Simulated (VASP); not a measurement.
Level of theory: PBE GGA with D3 dispersion (zero damping), VASP's PBE PAW potentials (set 64) (plane waves; VASP 6.6.1).

The input files of a VASP run:

INCAR:
```
# general
SYSTEM  = Lu
PREC    = Accurate
ENCUT   = 520
LREAL   = .FALSE.
LASPH   = .TRUE.
ICHARG  = 11

# electronic loop
EDIFF   = 1E-7
NELM    = 100
ALGO    = Normal
LMAXMIX = 6

# smearing
ISMEAR  = 0
SIGMA   = 0.05

# functional
GGA     = PE
IVDW    = 11

# output
LWAVE   = .FALSE.
LCHARG  = .FALSE.
LORBIT  = 11
```

### POSCAR
```
Lu
1.0
  1.7324228443  -3.0006444706   0.0000000000
  1.7324228443   3.0006444706   0.0000000000
  0.0000000000   0.0000000000   5.3872943584
Lu
2
Cartesian
  1.7324228443   1.0002168240   1.3468235896
  1.7324228443  -1.0002168240   4.0404707688
```

### KPOINTS
```
k-points along high-symmetry lines
10
Line-mode
Reciprocal
  0.000000   0.000000   0.000000 ! GAMMA
 -0.000000   0.500000   0.000000 ! M

 -0.000000   0.500000   0.000000 ! M
 -0.333333   0.666667   0.000000 ! K

 -0.333333   0.666667   0.000000 ! K
  0.000000   0.000000   0.000000 ! GAMMA

  0.000000   0.000000   0.000000 ! GAMMA
  0.000000   0.000000   0.500000 ! A

  0.000000   0.000000   0.500000 ! A
 -0.000000   0.500000   0.500000 ! L

 -0.000000   0.500000   0.500000 ! L
 -0.333333   0.666667   0.500000 ! H

 -0.333333   0.666667   0.500000 ! H
  0.000000   0.000000   0.500000 ! A

 -0.000000   0.500000   0.500000 ! L
 -0.000000   0.500000   0.000000 ! M

 -0.333333   0.666667   0.500000 ! H
 -0.333333   0.666667   0.000000 ! K
```

POTCAR, in this order: Lu_3 (PBE.64 set). Program: vasp_std. Read from the step before: CHGCAR.

Output

**OSZICAR**
```
       N       E                     dE             d eps       ncg     rms          rms(c)
DAV:   1     0.435911558546E+02    0.43591E+02   -0.88135E+03  4207   0.151E+03
DAV:   2    -0.668138248504E+01   -0.50273E+02   -0.48965E+02  3980   0.717E+02
DAV:   3    -0.908032297627E+01   -0.23989E+01   -0.22644E+01  4239   0.638E+01
DAV:   4    -0.916645638963E+01   -0.86133E-01   -0.83873E-01  4282   0.883E+00
DAV:   5    -0.916876309641E+01   -0.23067E-02   -0.22953E-02  3952   0.172E+00
DAV:   6    -0.916886423653E+01   -0.10114E-03   -0.10109E-03  3995   0.346E-01
DAV:   7    -0.916886851695E+01   -0.42804E-05   -0.42800E-05  3907   0.700E-02
DAV:   8    -0.916886884722E+01   -0.33027E-06   -0.33045E-06  3129   0.150E-02
DAV:   9    -0.916886887158E+01   -0.24359E-07   -0.24700E-07  2558   0.530E-03
   1 F= -.98385149E+01 E0= -.98367094E+01  d E =-.361107E-02
```

File OUTCAR:
```
 val. band max:        3.0891543437   @ k =   0.0000   0.3333   0.0000

 cond. band min:       3.1043935904   @ k =  -0.2593   0.5185   0.5000



 k-point     1 :       0.0000    0.0000    0.0000
  band No.  band energies     occupation
      1     -23.9678      2.00000
      2     -23.4735      2.00000
      3     -23.4735      2.00000
      4     -23.3744      2.00000
      5     -23.3744      2.00000
      6     -23.3325      2.00000
      7      -3.1410      2.00000
      8       0.5498      2.00000
      9       3.8638      0.00000
     10       5.2418      0.00000
     11       5.2428      0.00000
     12       5.7573      0.00000
     13       6.0359      0.00000

 k-point     2 :       0.0000    0.0556    0.0000
  band No.  band energies     occupation
      1     -23.9620      2.00000
      2     -23.4848      2.00000
      3     -23.4775      2.00000
      4     -23.3865      2.00000
      5     -23.3758      2.00000
      6     -23.3353      2.00000
      7      -3.0637      2.00000
      8       0.6276      2.00000
      9       3.7987      0.00000
     10       5.0062      0.00000
     11       5.3167      0.00000
     12       5.9063      0.00000
     13       5.9562      0.00000

 k-point     3 :       0.0000    0.1111    0.0000
  band No.  band energies     occupation
      1     -23.9451      2.00000
      2     -23.5173      2.00000
      3     -23.4888      2.00000
      4     -23.4209      2.00000
      5     -23.3800      2.00000
      6     -23.3439      2.00000
      7      -2.8358      2.00000
      8       0.8528      2.00000
      9       3.6172      0.00000
     10       4.5747      0.00000
     11       5.5378      0.00000
     12       5.6358      0.00000
     13       6.1901      0.00000

 k-point     4 :       0.0000    0.1667    0.0000
  band No.  band energies     occupation
      1     -23.9180      2.00000
      2     -23.5672      2.00000
      3     -23.5055      2.00000
      4     -23.4725      2.00000
...
```

The density is held fixed in this step, so its total energy and stress have no physical meaning.

The crystal is elemental Lu in the hcp structure. It was relaxed first. Lu is a metal: the "val. band max" and "cond. band min" lines only sort the levels at the sampled k-points by occupation and don't mark a band gap. The Lu_3 potential keeps the 4f shell in the core, so no 4f bands appear; the levels near -23.5 eV are 5p.
